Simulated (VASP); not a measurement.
# CaNbS3 (Pm-3m) in VASP: further runs, part 2 of 2

VASP 6.6.1.

### Step 3. Single point, LDA

INCAR

```
SYSTEM = CaNbS3
PREC = Accurate
ENCUT = 520
EDIFF = 1E-6
ISMEAR = 0
SIGMA = 0.08
LREAL = .False.
LASPH = .True.
NELM = 100
ALGO = Normal
ISIF = 2
LWAVE = .False.
LCHARG = .True.
GGA = CA
LELF = .True.
LVHAR = .True.
NBANDS = 28
```

KPOINTS

```
Automatic mesh
0
Gamma
  6 6 6
  0 0 0
```

POSCAR

```
CaNbS3
1.0
    0.0000000000     -4.7405846000      0.0000000000
    0.0000000000      0.0000000000      4.7405846000
   -4.7405846000      0.0000000000      0.0000000000
Ca Nb S
1 1 3
Direct
    0.0000000000      0.0000000000      0.0000000000
    0.5000000000      0.5000000000      0.5000000000
    0.5000000000      0.5000000000      0.0000000000
    0.5000000000      0.0000000000      0.5000000000
    0.0000000000      0.5000000000      0.5000000000
```

Potentials or basis: VASP PAW LDA potentials, release 64 (Ca_sv, Nb_sv, S).

Started as:

```bash
cat potpaw_LDA.64/Ca_sv/POTCAR potpaw_LDA.64/Nb_sv/POTCAR potpaw_LDA.64/S/POTCAR > POTCAR
mpirun -np 1 vasp_std > vasp.out
```

OUTCAR:

```text
SYSTEM = CaNbS3
   PREC = Accurate
   ENCUT = 520
   EDIFF = 1E-6
   ISMEAR = 0
   LREAL = .False.
   LASPH = .True.
   NELM = 100
   ISIF = 2
   GGA = CA

 ion  position               nearest neighbor table
   1  0.000  0.000  0.000-
   2  0.500  0.500  0.500-   3 2.37   4 2.37   5 2.37   3 2.37   4 2.37   5 2.37
   3  0.500  0.500  0.000-   2 2.37   2 2.37
   4  0.500  0.000  0.500-   2 2.37   2 2.37
   5  0.000  0.500  0.500-   2 2.37   2 2.37

  LATTYP: Found a simple cubic cell.
 ALAT       =     4.7405846000

  Lattice vectors:

 A1 = (   0.0000000000,  -4.7405846000,   0.0000000000)
 A2 = (   0.0000000000,   0.0000000000,   4.7405846000)
 A3 = (  -4.7405846000,   0.0000000000,   0.0000000000)

Analysis of symmetry for initial positions (statically):
=====================================================================
 Subroutine PRICEL returns:
 Original cell was already a primitive cell.

 Routine SETGRP: Setting up the symmetry group for a
 simple cubic supercell.

 Subroutine GETGRP returns: Found 48 space group operations
 (whereof 48 operations were pure point group operations)
 out of a pool of 48 trial point group operations.

The static configuration has the point symmetry O_h .

Analysis of symmetry for dynamics (positions and initial velocities):
=====================================================================
 Subroutine PRICEL returns:
 Original cell was already a primitive cell.

 Routine SETGRP: Setting up the symmetry group for a
 simple cubic supercell.

 Subroutine GETGRP returns: Found 48 space group operations
 (whereof 48 operations were pure point group operations)
 out of a pool of 48 trial point group operations.

The dynamic configuration has the point symmetry O_h .

 Subroutine INISYM returns: Found 48 space group operations
 (whereof 48 operations are pure point group operations),
 and found     1 'primitive' translations
[... 114 lines left out ...]
   IMIX   =      4    mixing-type and parameters
     AMIX     =   0.40;   BMIX     =  1.00
     AMIX_MAG =   1.60;   BMIX_MAG =  1.00
  volume/ion in A,a.u.               =      21.31       143.79
  Fermi-wavevector in a.u.,A,eV,Ry     =   1.190796  2.250279 19.293011  1.417996
  Thomas-Fermi vector in A             =   2.326873
   LORBIT       =      0    0 simple, 1 ext, 2 COOP (PROOUT), +10 PAW based schemes
   GGA     = CA    functional components
   LHFCALC =     F    Hartree Fock is set to
   AEXX    =    0.0000 exact exchange contribution
   IVDW    =     0    specifies the selected vdW correction
   LEPSILON=     F    determine dielectric tensor
   LRPA    =     F    only Hartree local field effects (RPA)
 non-spin polarized calculation
 Gauss-broadening in eV      SIGMA  =   0.08
  energy-cutoff  :      520.00
  volume of cell :      106.54
 maximum number of plane-waves:      2897
 NGX is ok and might be reduce to    36
   NGX = 17   NGY = 17   NGZ = 17

 number of electron      41.0000011 magnetization

 Free energy of the ion-electron system (eV)
  ---------------------------------------------------
  ext. energy  EPLUGINS =         0.00000000
  ---------------------------------------------------
  free energy    TOTEN  =       -33.56589972 eV

  energy without entropy =      -33.55848304  energy(sigma->0) =      -33.56219138

 E-fermi :   5.8824     XC(G=0): -10.1664

 val. band max:        5.8509371440   @ k =   0.1667   0.1667   0.0000
 cond. band min:       5.9597211750   @ k =   0.3333   0.1667   0.1667
 fundamental gap:      0.1087840310
 Fermi energy:         5.8823637890

 k-point     1 :       0.0000    0.0000    0.0000
  band No.  band energies     occupation
      1     -49.6133      2.00000
      2     -35.9978      2.00000
      3     -25.9284      2.00000
      4     -25.9284      2.00000
      5     -25.9284      2.00000
      6     -17.2354      2.00000
[... 609 lines left out ...]
     27       8.3854      0.00000
     28       8.9409      0.00000

------------------------ aborting loop because EDIFF is reached ----------------------------------------

  FORCE on cell =-STRESS in cart. coord.  units (eV):
  Direction    XX          YY          ZZ          XY          YZ          ZX
  --------------------------------------------------------------------------------------
  -------------------------------------------------------------------------------------
  Total       -0.3648454     -0.3648454     -0.3648454      0.0000000     -0.0000000     -0.0000000
  in kB       -5.4868588     -5.4868588     -5.4868588      0.0000000     -0.0000000     -0.0000000
  external PRESSURE =      -5.4868588 kB  Pullay stress =       0.0000000 kB

 VOLUME and BASIS-vectors are now :
 -----------------------------------------------------------------------------
  energy-cutoff  :      520.00
  volume of cell :      106.54
      direct lattice vectors                 reciprocal lattice vectors
     0.000000000 -4.740584600  0.000000000     0.000000000 -0.210944448  0.000000000
     0.000000000  0.000000000  4.740584600     0.000000000  0.000000000  0.210944448
    -4.740584600  0.000000000  0.000000000    -0.210944448  0.000000000  0.000000000

 POSITION                                       TOTAL-FORCE (eV/Angst)
 -----------------------------------------------------------------------------------
      0.00000      0.00000      0.00000         0.000000      0.000000      0.000000
     -2.37029     -2.37029      2.37029         0.000000      0.000000      0.000000
      0.00000     -2.37029      2.37029         0.000000      0.000000      0.000000
     -2.37029     -2.37029      0.00000         0.000000      0.000000      0.000000
     -2.37029      0.00000      2.37029         0.000000      0.000000      0.000000
 -----------------------------------------------------------------------------------
    total drift:                               -0.000000     -0.000000      0.000000

  FREE ENERGIE OF THE ION-ELECTRON SYSTEM (eV)
  ---------------------------------------------------
  free  energy   TOTEN  =       -33.5658997170 eV

  energy  without entropy=      -33.5584830376  energy(sigma->0) =      -33.56219138
```

stdout:

```text
POSCAR found type information on POSCAR CaNbS
 POSCAR found :  3 types and       5 ions
 scaLAPACK will be used
 LDA part: xc-table for (Slater(with rela. corr.)+CA(PZ))
 , standard interpolation
 POSCAR, INCAR and KPOINTS ok, starting setup
 FFT: planning ... GRIDC
 FFT: planning ... GRID_SOFT
 FFT: planning ... GRID
 WAVECAR not read
 entering main loop
```

Wall time 70 s (1 thread of AMD EPYC 7R13 (Zen 3), shared host); peak memory 0.17 GiB.

What came out:

```
Free energy : -33.5659 eV
Pressure    : -0.5 GPa
```

Levels at points of the mesh, in eV from the Fermi level:
```tsv
k point	band 18	band 19	band 20	band 21	band 22	band 23
(0.00, 0.00, 0.00)	-1.28	-1.28	-1.28	-1.07	-1.07	-1.07
(0.50, 0.00, 0.00)	-2.87	-1.42	-1.42	-1.14	1.41	1.74
(0.50, 0.50, 0.00)	-2.99	-2.88	-0.61	1.57	1.59	1.59
(0.50, 0.50, 0.50)	-0.46	-0.46	-0.46	1.30	2.04	2.04
```

### Step 4. Relaxation of cell and atoms, LDA

This run uses another cell than the first one, of 26.97 Å³/atom, 1.266 times its volume.

INCAR

```
SYSTEM = CaNbS3
ALGO = Normal ; EDIFF = 1E-6
EDIFFG = -0.01 ; ENCUT = 600
IBRION = 2 ; ISIF = 3
ISMEAR = -1 ; LASPH = .TRUE.
LCHARG = .FALSE. ; LREAL = .FALSE.
LWAVE = .FALSE. ; NELM = 80
NSW = 100 ; PREC = Accurate
SIGMA = 0.02
```

KPOINTS

```
k-points
0
G
  4 4 4
  0 0 0
```

Changes to POSCAR since step 3:

```diff
@@ -2,5 +2,5 @@
 1.0
-    0.0000000000     -4.7405846000      0.0000000000
-    0.0000000000      0.0000000000      4.7405846000
-   -4.7405846000      0.0000000000      0.0000000000
+    5.1282000000      0.0000000000      0.0000000000
+    0.0000000000      5.1282000000      0.0000000000
+    0.0000000000      0.0000000000      5.1282000000
 Ca Nb S
```

Started as:

```bash
cat potpaw_LDA.64/Ca_sv/POTCAR potpaw_LDA.64/Nb_sv/POTCAR potpaw_LDA.64/S/POTCAR > POTCAR
mpirun -np 1 vasp_std > vasp.out
```

Run time: 5.5 min. Hardware: 1 thread of AMD EPYC 7R13 (Zen 3), shared host; peak memory 0.21 GiB.

Results (log left out):

```
Free energy                            : -33.3574 eV
Relaxed volume                         : 21.30 Å³/atom
Relaxed cell                           : a = 4.740 Å, b = 4.740 Å, c = 4.740 Å, α = 90.00°, β = 90.00°, γ = 90.00°
Space group after relaxing (to 0.05 Å) : Pm-3m (No. 221)
Energy gained by relaxing              : 303.9 meV/atom
Ionic steps                            : 6
Pressure after relaxing                : 0.0 GPa
```

The path:
```tsv
step	energy change (eV)	largest force (eV/Å)	pressure (GPa)	volume (Å³)
1	0.0000	0.0000	-13.92	134.86
2	-0.9826	0.0000	15.36	94.10
3	-1.5196	0.0000	-0.17	106.68
4	-1.5194	0.0000	0.30	106.16
5	-1.5196	0.0000	-0.22	106.73
6	-1.5197	0.0000	-0.01	106.49
```

Final structure:
```
Ca Nb S
1.0
     4.73984    0.00000    0.00000
     0.00000    4.73984    0.00000
     0.00000    0.00000    4.73984
Ca Nb S
1 1 3
Direct
  0.00000 0.00000 0.00000
  0.50000 0.50000 0.50000
  0.50000 0.50000 0.00000
  0.50000 0.00000 0.50000
  0.00000 0.50000 0.50000
```

Levels at points of the mesh, in eV from the Fermi level:
```tsv
k point	band 16	band 17	band 18	band 19	band 20	band 21	band 22	band 23	band 24
(0.00, 0.00, 0.00)	-2.47	-2.47	-1.76	-1.76	-1.76	-1.55	-1.55	-1.55	0.51
(0.50, 0.00, 0.00)	-4.42	-4.18	-3.35	-1.90	-1.90	-1.61	0.94	1.27	1.27
(0.50, 0.50, 0.00)	-4.51	-3.47	-3.47	-3.36	-1.09	1.10	1.12	1.12	1.72
(0.50, 0.50, 0.50)	-5.80	-5.80	-0.94	-0.94	-0.94	0.84	1.57	1.57	1.57
```

Caveat: the volume moved by over 15 % at a fixed basis, so the end points are rough.

### Step 5. The runs side by side

| task | cell | k mesh | cutoff (eV) | smearing | gap on the mesh (eV) | pressure (GPa) |
| --- | --- | --- | --- | --- | --- | --- |
| single point | a = 4.741 Å, 5 atoms | 4 × 4 × 4 | 520 | fermi-dirac 0.02 eV | none | -0.1 |
| single point | a = 4.741 Å, 5 atoms | 6 × 6 × 6 | 520 | gaussian 0.08 eV | none | -0.5 |
| relaxation of cell and atoms | relaxed from a = 5.128 Å, 5 atoms | 4 × 4 × 4 | 600 | fermi-dirac 0.02 eV | none | 0.0 |

Alike in all rows: level LDA; potentials or basis VASP PAW LDA potentials, release 64 (Ca_sv, Nb_sv, S); no spin polarisation.

Caveats: the volume moved by over 15 % at a fixed basis, so the end points are rough (some runs).

Absolute energies hang on the potentials; compare differences alone.
